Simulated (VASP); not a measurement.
These are PBEsol GGA, VASP's PBE PAW potentials (set 64) (plane waves; VASP) values and carry that method's errors.

VASP input:

INCAR:
```
# general
SYSTEM  = Tm
PREC    = Accurate
ENCUT   = 400
LREAL   = F
LASPH   = T

# electronic loop
EDIFF   = 1E-6
NELM    = 100
ALGO    = Normal
LMAXMIX = 6

# smearing
ISMEAR  = 1
SIGMA   = 0.1

# functional
GGA     = PS

# ions
IBRION  = 2
NSW     = 60
ISIF    = 3
EDIFFG  = -0.01

# output
LWAVE   = F
LCHARG  = F
```

### KPOINTS
```
Automatic mesh
0
Gamma
12 12 12
0 0 0
```

**POSCAR**
```
Tm
1
   -0.0000000000     2.4190931949     2.4190931949
    2.4190931949     0.0000000000     2.4190931949
    2.4190931949     2.4190931949     0.0000000000
Tm
1
Direct
  0.0000000000   0.0000000000   0.0000000000
```

POTCAR, in this order: Tm_3 (PBE.64 set). Program: vasp_std.

What VASP printed:

### OSZICAR
```
       N       E                     dE             d eps       ncg     rms          rms(c)
DAV:   1     0.429489418358E+01    0.42949E+01   -0.41394E+03  1192   0.807E+02
DAV:   2    -0.454489635101E+01   -0.88398E+01   -0.86088E+01  1560   0.933E+01
DAV:   3    -0.485869864481E+01   -0.31380E+00   -0.27882E+00  1536   0.107E+01
DAV:   4    -0.486143309988E+01   -0.27345E-02   -0.27296E-02  1832   0.104E+00
DAV:   5    -0.486143647650E+01   -0.33766E-05   -0.33772E-05  1592   0.361E-02    0.165E+01
DAV:   6    -0.486492532480E+01   -0.34888E-02   -0.15860E-02  1736   0.152E+00    0.982E+00
DAV:   7    -0.487400291190E+01   -0.90776E-02   -0.25849E-02  1768   0.192E+00    0.250E-01
DAV:   8    -0.487376427616E+01    0.23864E-03   -0.11156E-03  1776   0.345E-01    0.401E-02
DAV:   9    -0.487376475252E+01   -0.47636E-06   -0.22012E-05  1768   0.493E-02    0.863E-03
DAV:  10    -0.487376264796E+01    0.21046E-05   -0.28193E-06  1400   0.179E-02    0.645E-03
DAV:  11    -0.487376271849E+01   -0.70527E-07   -0.14287E-07   680   0.413E-03
   1 F= -.48737627E+01 E0= -.48735966E+01  d E =-.487376E+01
```

### OUTCAR
```
------------------------ aborting loop because EDIFF is reached ----------------------------------------
  FORCE on cell =-STRESS in cart. coord.  units (eV):
  Direction    XX          YY          ZZ          XY          YZ          ZX
  --------------------------------------------------------------------------------------
  Total        0.0019421      0.0019421      0.0019421     -0.0000000      0.0000000      0.0000000
  in kB        0.1099016      0.1099016      0.1099016     -0.0000000      0.0000000      0.0000000
  external PRESSURE =       0.1099016 kB  Pullay stress =       0.0000000 kB
  volume of cell :       28.31
      direct lattice vectors                 reciprocal lattice vectors
     0.000000000  2.419093195  2.419093195    -0.206689019  0.206689019  0.206689019
     2.419093195  0.000000000  2.419093195     0.206689019 -0.206689019  0.206689019
     2.419093195  2.419093195  0.000000000     0.206689019  0.206689019 -0.206689019
 POSITION                                       TOTAL-FORCE (eV/Angst)
 -----------------------------------------------------------------------------------
      0.00000      0.00000      0.00000         0.000000      0.000000      0.000000
 -----------------------------------------------------------------------------------
    total drift:                               -0.000000      0.000000     -0.000000
  FREE ENERGIE OF THE ION-ELECTRON SYSTEM (eV)
  ---------------------------------------------------
  free  energy   TOTEN  =        -4.8737627185 eV

  energy  without entropy=       -4.8732642202  energy(sigma->0) =       -4.87359655

 reached required accuracy - stopping structural energy minimisation
```
(Selected blocks of OUTCAR.)

### OUTCAR
```
 val. band max:        3.0607066982   @ k =   0.5000   0.3333   0.1667

 cond. band min:       3.0807222661   @ k =  -0.3333   0.2500   0.0000


 Fermi energy:         3.0755190540

 k-point     1 :       0.0000    0.0000    0.0000
  band No.  band energies     occupation
      1     -21.7462      2.00000
      2     -21.7462      2.00000
      3     -21.7462      2.00000
      4      -2.7800      2.00000
      5       5.2540      0.00000
      6       5.2540      0.00000
      7       5.2540      0.00000
      8       7.7876      0.00000

 k-point     2 :       0.0833    0.0000    0.0000
  band No.  band energies     occupation
      1     -21.7958      2.00000
      2     -21.7524      2.00000
      3     -21.7524      2.00000
      4      -2.5728      2.00000
      5       5.0132     -0.00000
      6       5.3528      0.00000
      7       5.3528      0.00000
      8       7.6658      0.00000

 k-point     3 :       0.1667    0.0000    0.0000
  band No.  band energies     occupation
      1     -21.9287      2.00000
      2     -21.7693      2.00000
      3     -21.7693      2.00000
      4      -1.9884      2.00000
      5       4.4768     -0.00000
      6       5.5478      0.00000
      7       5.5478      0.00000
      8       7.4987      0.00000

 k-point     4 :       0.2500    0.0000    0.0000
  band No.  band energies     occupation
      1     -22.1047      2.00000
      2     -21.7923      2.00000
      3     -21.7923      2.00000
      4      -1.1453      2.00000
      5       3.9582     -0.00000
      6       5.5505      0.00000
      7       5.5505      0.00000
      8       7.7342      0.00000

 k-point     5 :       0.3333    0.0000    0.0000
  band No.  band energies     occupation
      1     -22.2749      2.00000
      2     -21.8151      2.00000
      3     -21.8151      2.00000
      4      -0.2689      2.00000
      5       3.6918     -0.00000
      6       5.3251      0.00000
      7       5.3251      0.00000
...
```

The 4f electrons are frozen in the core of the lanthanide potential, so 4f levels and their magnetism are missing. This is a metal: the "val. band max" and "cond. band min" above are only the mesh's nearest levels below and above the Fermi energy, not the edges of a gap.

The structure was generated: Tm was put into the fcc type (Fm-3m), which need not be its known phase. It was relaxed first, which changed the volume by -6 %. The start is the result of an earlier pass.
